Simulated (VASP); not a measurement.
Given:

```xyz
8
Lattice="4.6422 0.0000 0.0000 0.0000 4.6422 0.0000 0.0000 0.0000 4.6422" Properties=species:S:1:pos:R:3 pbc="T T T"
V      1.1606     0.0000     2.3211
V      2.3211     1.1606     0.0000
V      2.3211     3.4817     0.0000
V      3.4817     0.0000     2.3211
V      0.0000     2.3211     3.4817
V      0.0000     2.3211     1.1606
Si     2.3211     2.3211     2.3211
Si     0.0000     0.0000     0.0000
```

Method: PBEsol GGA, VASP's PBE PAW potentials (set 64) (plane waves; VASP). Settings: 400 eV cut-off, 8×8×8 Γ-centred mesh, tetrahedra with Blöchl corrections, potentials V_sv Si.

Task: Tabulate the total density of states (states/eV per cell) against energy (eV; zero at the valence-band maximum or, without a gap, the Fermi level).

Result: 
(E (eV), DOS (states/eV)): (-9.98, 0.12); (-9.67, 0.46); (-9.27, 0.80); (-8.96, 1.14); (-8.55, 1.88); (-8.25, 4.19); (-7.94, 4.12); (-7.54, 0.00); (-7.23, 0.00); (-6.93, 0.00); (-6.52, 0.00); (-6.21, 0.00); (-5.81, 0.00); (-5.50, 0.02); (-5.20, 0.84); (-4.79, 5.80); (-4.48, 3.60); (-4.08, 1.56); (-3.77, 4.08); (-3.47, 6.06); (-3.06, 5.10); (-2.75, 6.09); (-2.45, 5.22); (-2.04, 5.96); (-1.74, 12.6); (-1.33, 7.80); (-1.02, 6.13); (-0.72, 6.47); (-0.31, 11.9); (-0.01, 14.8); (0.40, 2.17); (0.71, 4.09); (1.01, 5.26); (1.42, 5.14); (1.73, 6.69); (2.03, 11.3)The table stops where the 51 computed bands run out. The V d states go on above it, and the last points may already miss states from higher bands.
Within 2 eV below the Fermi level the largest weight inside VASP's projection spheres is V d.

The compound is V3Si in the A15 structure. It was relaxed first. The run is not spin-polarised, so no magnetic state was tried.
